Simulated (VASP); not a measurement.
# YAgS2 (P1) in VASP: single point with PBEsol

Aim: the single point of YAgS2 with PBEsol.

All numbers are computed with VASP 6.6.1; they aren't measurements. Logs are shortened: lines on timing, memory, paths and dates and some standing lists are left out, and cuts for length are marked.

## 1. The cell of the first run

The typed cell holds 16 atoms: a = 7.766 Å, b = 7.766 Å, c = 5.357 Å, α = 90.00°, β = 90.00°, γ = 90.00°.

## 2. Single point, PBEsol

The input, INCAR:

```
PREC = Accurate
ENCUT = 520
EDIFF = 1E-6
ISMEAR = -1
SIGMA = 0.039
LREAL = Auto
LASPH = True
NELM = 60
ALGO = Normal
ISIF = 2
LWAVE = False
LCHARG = False
GGA = PS
NBANDS = 82
```

The input, KPOINTS:

```
Automatic mesh
0
Gamma
  2 2 2
```

The input, POSCAR:

```
YAgS2
1.0
    7.7664710000      0.0000000000      0.0000000000
    0.0000000000      7.7664710000      0.0000000000
    0.0000000000      0.0000000000      5.3572120000
Ag S Y
4 8 4
Direct
   -0.0177699756      0.0134955760     -0.0022539709
   -0.0059438837      0.5114627995      0.0096376623
    0.4903705943     -0.0019521093      0.0137155296
    0.4993491896      0.4984991253     -0.0037413117
    0.0133287049     -0.0010165492      0.4649974651
    0.2337030551      0.2692245938      0.0010324400
    0.0006373551      0.5009996175      0.4949637983
    0.2417307681      0.7523033306      0.0044007965
    0.5182182487     -0.0003021965      0.4828797143
    0.7300582208      0.2233057974      0.0005685793
    0.5030911723      0.5100537941      0.4898639442
    0.7491056105      0.7435137529     -0.0138652344
    0.2735335006      0.2483060839      0.5059558965
    0.2582360766      0.7509933405      0.4943435130
    0.7564584996      0.2568281012      0.5222389930
    0.7626972405      0.7590701105      0.4824309734
```

Potentials or basis: VASP PAW PBE potentials, release 64 (Ag, S, Y_sv).

On the command line:

```
cat potpaw_PBE.64/Ag/POTCAR potpaw_PBE.64/S/POTCAR potpaw_PBE.64/Y_sv/POTCAR > POTCAR
mpirun -np 1 vasp_std > vasp.out
```

OUTCAR:

```text
PREC = Accurate
   ENCUT = 520
   EDIFF = 1E-6
   ISMEAR = -1
   LREAL = Auto
   LASPH = True
   NELM = 60
   ISIF = 2
   GGA = PS

 ion  position               nearest neighbor table
   1  0.982  0.013  0.998-   5 2.52  10 2.55  12 2.77   6 2.79   8 2.86   5 2.87  15 3.62  16 3.68
                            16 3.80  15 3.81  13 3.92  14 3.98
   2  0.994  0.511  0.010-   7 2.60  12 2.62   6 2.65   8 2.68   7 2.76  10 3.04  16 3.65  15 3.76
                            14 3.80  15 3.85  16 3.86  14 3.91
   3  0.490  0.998  0.014-   9 2.52  10 2.56   8 2.72  12 2.82   9 2.85   6 2.90  14 3.68  13 3.68
                            13 3.74  16 3.77  14 3.83  15 3.90  15 3.97
   4  0.499  0.498  0.996-  11 2.65  11 2.71  12 2.72   6 2.73  10 2.79   8 2.81  13 3.71  15 3.74
                            13 3.78  14 3.80  14 3.82  16 3.88  15 3.93
   5  0.013  0.999  0.465-   1 2.52  16 2.70  14 2.71  13 2.81  15 2.84   1 2.87
   6  0.234  0.269  0.001-   2 2.65  13 2.68   4 2.73  13 2.73   1 2.79   3 2.90
   7  0.001  0.501  0.495-   2 2.60  15 2.69  16 2.73   2 2.76  14 2.79  13 2.89
   8  0.242  0.752  0.004-  14 2.63   2 2.68   3 2.72  14 2.74   4 2.81   1 2.86
   9  0.518  1.000  0.483-   3 2.52  16 2.66  13 2.71  15 2.73  14 2.79   3 2.85
  10  0.730  0.223  0.001-   1 2.55   3 2.56  15 2.58   4 2.79  15 2.81   2 3.04
  11  0.503  0.510  0.490-   4 2.65  14 2.67  13 2.71   4 2.71  15 2.79  16 2.79
  12  0.749  0.744  0.986-   2 2.62  16 2.66  16 2.70   4 2.72   1 2.77   3 2.82
  13  0.274  0.248  0.506-   6 2.68  11 2.71   9 2.71   6 2.73   5 2.81   7 2.89   3 3.68   4 3.71
                             3 3.74  15 3.75   4 3.78  14 3.86  14 3.91   1 3.92  15 4.02
  14  0.258  0.751  0.494-   8 2.63  11 2.67   5 2.71   8 2.74   7 2.79   9 2.79   3 3.68   2 3.80
                             4 3.80   4 3.82   3 3.83  16 3.85  13 3.86  13 3.91   2 3.91  16 3.92
  15  0.756  0.257  0.522-  10 2.58   7 2.69   9 2.73  11 2.79  10 2.81   5 2.84   1 3.62   4 3.74
                            13 3.75   2 3.76   1 3.81   2 3.85  16 3.87   3 3.90  16 3.91   4 3.93
  16  0.763  0.759  0.482-  12 2.66   9 2.66   5 2.70  12 2.70   7 2.73  11 2.79   2 3.65   1 3.68
                             3 3.77   1 3.80  14 3.85   2 3.86  15 3.87   4 3.88  15 3.91  14 3.92

  LATTYP: Found a simple tetragonal cell.
 ALAT       =     7.7664710000
 C/A-ratio  =     0.6897871633

  Lattice vectors:

 A1 = (   7.7664710000,   0.0000000000,   0.0000000000)
 A2 = (   0.0000000000,   7.7664710000,   0.0000000000)
 A3 = (   0.0000000000,   0.0000000000,   5.3572120000)

Analysis of symmetry for initial positions (statically):
=====================================================================
 Subroutine PRICEL returns:
 Original cell was already a primitive cell.

 Routine SETGRP: Setting up the symmetry group for a
 simple tetragonal supercell.

 Subroutine GETGRP returns: Found  1 space group operations
 (whereof  1 operations were pure point group operations)
 out of a pool of 16 trial point group operations.

The static configuration has the point symmetry C_1 .

Analysis of symmetry for dynamics (positions and initial velocities):
=====================================================================
 Subroutine PRICEL returns:
 Original cell was already a primitive cell.

 Routine SETGRP: Setting up the symmetry group for a
 simple tetragonal supercell.

 Subroutine GETGRP returns: Found  1 space group operations
 (whereof  1 operations were pure point group operations)
 out of a pool of 16 trial point group operations.

The dynamic configuration has the point symmetry C_1 .

 Subroutine INISYM returns: Found  1 space group operations
 (whereof  1 operations are pure point group operations),
 and found     1 'primitive' translations

----------------------------------------------------------------------------------------

                                     Primitive cell

  volume of cell :     323.1367

  direct lattice vectors                    reciprocal lattice vectors
     7.766471000  0.000000000  0.000000000     0.128758609  0.000000000  0.000000000
     0.000000000  7.766471000  0.000000000     0.000000000  0.128758609  0.000000000
     0.000000000  0.000000000  5.357212000     0.000000000  0.000000000  0.186664257

  length of vectors
     7.766471000  7.766471000  5.357212000     0.128758609  0.128758609  0.186664257

  position of ions in fractional coordinates (direct lattice)
     0.982230024  0.013495576  0.997746029
     0.994056116  0.511462800  0.009637662
     0.490370594  0.998047891  0.013715530
     0.499349190  0.498499125  0.996258688
     0.013328705  0.998983451  0.464997465
     0.233703055  0.269224594  0.001032440
[... 8 lines left out ...]
     0.756458500  0.256828101  0.522238993
     0.762697241  0.759070110  0.482430973

  ion indices of the primitive-cell ions
   primitive index   ion index
                 1           1
                 2           2
                 3           3
                 4           4
                 5           5
                 6           6
[... 8 lines left out ...]
                15          15
                16          16

----------------------------------------------------------------------------------------

 KPOINTS: Automatic mesh

Automatic generation of k-mesh.
 Grid dimensions read from file:
 generate k-points for:    2    2    2

 Generating k-lattice:

  Cartesian coordinates                     Fractional coordinates (reciprocal lattice)
     0.064379304  0.000000000  0.000000000     0.500000000  0.000000000  0.000000000
     0.000000000  0.064379304  0.000000000     0.000000000  0.500000000  0.000000000
     0.000000000  0.000000000  0.093332129     0.000000000  0.000000000  0.500000000

  Length of vectors
     0.064379304  0.064379304  0.093332129

  Shift w.r.t. Gamma in fractional coordinates (k-lattice)
     0.000000000  0.000000000  0.000000000

 Subroutine IBZKPT returns following result:
 ===========================================

 Found      8 irreducible k-points:

 Following reciprocal coordinates:
            Coordinates               Weight
  0.000000  0.000000  0.000000      1.000000
  0.500000  0.000000  0.000000      1.000000
  0.000000  0.500000  0.000000      1.000000
  0.500000  0.500000  0.000000      1.000000
  0.000000  0.000000  0.500000      1.000000
  0.500000  0.000000  0.500000      1.000000
  0.000000  0.500000  0.500000      1.000000
  0.500000  0.500000  0.500000      1.000000
   k-points           NKPTS =      8   k-points in BZ     NKDIM =      8   number of bands    NBANDS=     82
   number of dos      NEDOS =    301   number of ions     NIONS =     16
   total plane-waves  NPLWV = 144000
   dimension x,y,z NGX =    60 NGY =   60 NGZ =   40
   dimension x,y,z NGXF=   120 NGYF=  120 NGZF=   80
   ions per type =               4   8   4
   NGX,Y,Z   is equivalent  to a cutoff of  12.84, 12.84, 12.41 a.u.
   NGXF,Y,Z  is equivalent  to a cutoff of  25.69, 25.69, 24.83 a.u.
 SYSTEM =  unknown system
   PREC   = accura    normal or accurate (medium, high low for compatibility)
   ISTART =      0    job   : 0-new  1-cont  2-samecut
   ICHARG =      2    charge: 1-file 2-atom 10-const
   ISPIN  =      1    spin polarized calculation?
   LNONCOLLINEAR =      F non collinear calculations
   LSORBIT =      F    spin-orbit coupling
   LASPH  =      T    aspherical Exc in radial PAW
   ENCUT  =  520.0 eV  38.22 Ry    6.18 a.u.  14.44 14.44  9.96*2*pi/ulx,y,z
   NELM   =     60;   NELMIN=  2; NELMDL= -5     # of ELM steps
   EDIFF  = 0.1E-05   stopping-criterion for ELM
   LREAL  =      T    real-space projection
   EDIFFG = 0.1E-04   stopping-criterion for IOM
   NSW    =      0    number of steps for IOM
   IBRION =     -1    ionic relax: 0-MD 1-quasi-New 2-CG
   NFREE  =      0    steps in history (QN), initial steepest desc. (CG)
   ISIF   =      2    stress and relaxation
   ISYM   =      2    0-nonsym 1-usesym 2-fastsym
   POTIM  = 0.5000    time-step for ionic-motion
   TEBEG  =    0.0;   TEEND  =   0.0 temperature during run
   PSTRESS=    0.0 pullay stress
   NELECT =     136.0000    total number of electrons
   NUPDOWN=      -1.0000    fix difference up-down
   EMIN   =  10.00;   EMAX   =-10.00  energy-range for DOS
   EFERMI =   0.00;   METHOD = LEGACY
   ISMEAR =    -1;   SIGMA  =   0.04  broadening in eV -4-tet -1-fermi 0-gaus
   EFERMI_NEDOS =   21; number of points for ismear=-14 and -15
   IALGO  =     38    algorithm
   IMIX   =      4    mixing-type and parameters
     AMIX     =   0.40;   BMIX     =  1.00
     AMIX_MAG =   1.60;   BMIX_MAG =  1.00
  volume/ion in A,a.u.               =      20.20       136.29
  Fermi-wavevector in a.u.,A,eV,Ry     =   1.226853  2.318415 20.479043  1.505167
  Thomas-Fermi vector in A             =   2.361838
   LORBIT       =      0    0 simple, 1 ext, 2 COOP (PROOUT), +10 PAW based schemes
   GGA     = PS    functional components
   LHFCALC =     F    Hartree Fock is set to
   AEXX    =    0.0000 exact exchange contribution
   IVDW    =     0    specifies the selected vdW correction
   LEPSILON=     F    determine dielectric tensor
   LRPA    =     F    only Hartree local field effects (RPA)
 non-spin polarized calculation
  energy-cutoff  :      520.00
  volume of cell :      323.14
 maximum number of plane-waves:      8747
 NGX is ok and might be reduce to    60
   NGX = 29   NGY = 29   NGZ = 19

 number of electron     135.9999997 magnetization

 Free energy of the ion-electron system (eV)
  ---------------------------------------------------
  ext. energy  EPLUGINS =         0.00000000
  ---------------------------------------------------
  free energy    TOTEN  =       -95.37230509 eV

  energy without entropy =      -95.33675590  energy(sigma->0) =      -95.35453049

 E-fermi :   6.1040     XC(G=0): -10.6703

 val. band max:        6.0933862435   @ k =   0.5000   0.5000   0.5000
 cond. band min:       6.1286557513   @ k =   0.0000   0.0000   0.0000
 fundamental gap:      0.0352695078
 Fermi energy:         6.1039607442

 k-point     1 :       0.0000    0.0000    0.0000
  band No.  band energies     occupation
      1     -37.3134      2.00000
      2     -37.2365      2.00000
      3     -37.2042      2.00000
      4     -37.1518      2.00000
      5     -17.4937      2.00000
      6     -17.4886      2.00000
[... 72 lines left out ...]
     79       8.4086      0.00000
[... 580 lines left out ...]
     79       8.6970      0.00000
     80       8.8099      0.00000
 [bands above 80 left out]

------------------------ aborting loop because EDIFF is reached ----------------------------------------

  FORCE on cell =-STRESS in cart. coord.  units (eV):
  Direction    XX          YY          ZZ          XY          YZ          ZX
  --------------------------------------------------------------------------------------
  -------------------------------------------------------------------------------------
  Total        1.2003660      1.1919196      0.4112461     -0.2977953     -0.1298443      0.0724067
  in kB        5.9516585      5.9097792      2.0390415     -1.4765293     -0.6437945      0.3590074
  external PRESSURE =       4.6334931 kB  Pullay stress =       0.0000000 kB

 VOLUME and BASIS-vectors are now :
 -----------------------------------------------------------------------------
  energy-cutoff  :      520.00
  volume of cell :      323.14
      direct lattice vectors                 reciprocal lattice vectors
     7.766471000  0.000000000  0.000000000     0.128758609  0.000000000  0.000000000
     0.000000000  7.766471000  0.000000000     0.000000000  0.128758609  0.000000000
     0.000000000  0.000000000  5.357212000     0.000000000  0.000000000  0.186664257

 POSITION                                       TOTAL-FORCE (eV/Angst)
 -----------------------------------------------------------------------------------
      7.62846      0.10481      5.34514         0.057986     -0.157030     -0.454999
      7.72031      3.97226      0.05163        -0.113271      0.005453     -0.150767
      3.80845      7.75131      0.07348        -0.444664     -0.224031     -0.351992
      3.87818      3.87158      5.33717        -0.128567     -0.025411     -0.109022
      0.10352      7.75858      2.49109         0.003014      0.434493      0.723168
      1.81505      2.09093      0.00553        -0.060367     -0.010972     -0.105191
[... 8 lines left out ...]
      5.87501      1.99465      2.79775         0.546466      0.195537     -0.315657
      5.92347      5.89530      2.58448         0.190711     -0.192811      0.031376
 -----------------------------------------------------------------------------------
    total drift:                               -0.000076     -0.009206      0.000831

  FREE ENERGIE OF THE ION-ELECTRON SYSTEM (eV)
  ---------------------------------------------------
  free  energy   TOTEN  =       -95.3723050903 eV

  energy  without entropy=      -95.3367558987  energy(sigma->0) =      -95.35453049
```

Run time: 9.3 min. Hardware: 1 thread of Oxide Virtual Turin-like, shared host; peak memory 0.42 GiB.

What came out:

```yaml
Free_energy: -95.3723 eV
Pressure: 0.5 GPa
Largest_force: 0.844 eV/Å
Band_gap_on_the_k_mesh: zero (bands 68 and 69 overlap by 0.01 eV)
```

Forces in eV/Å, atoms in the order of the input:
```
Ag   0.058 -0.157 -0.455
Ag  -0.113  0.005 -0.151
Ag  -0.445 -0.224 -0.352
Ag  -0.129 -0.025 -0.109
S    0.003  0.434  0.723
S   -0.060 -0.011 -0.105
S    0.364 -0.080  0.203
S    0.206  0.341 -0.514
S   -0.624  0.098  0.535
S   -0.070  0.357  0.260
S    0.495 -0.401  0.079
S   -0.073 -0.253 -0.124
Y   -0.395 -0.112 -0.047
Y    0.046  0.023  0.342
Y    0.546  0.196 -0.316
Y    0.191 -0.193  0.031
```

Caveat: the k points lie up to 0.59 Å⁻¹ apart; the atoms stand as in a frame of molecular dynamics; semilocal functionals underestimate gaps, and a narrow one can read as zero; the PAW data sets were made with another functional, which shifts forces and pressure a little.

The gap in the log of VASP goes by the Fermi energy; the results here count the filled bands.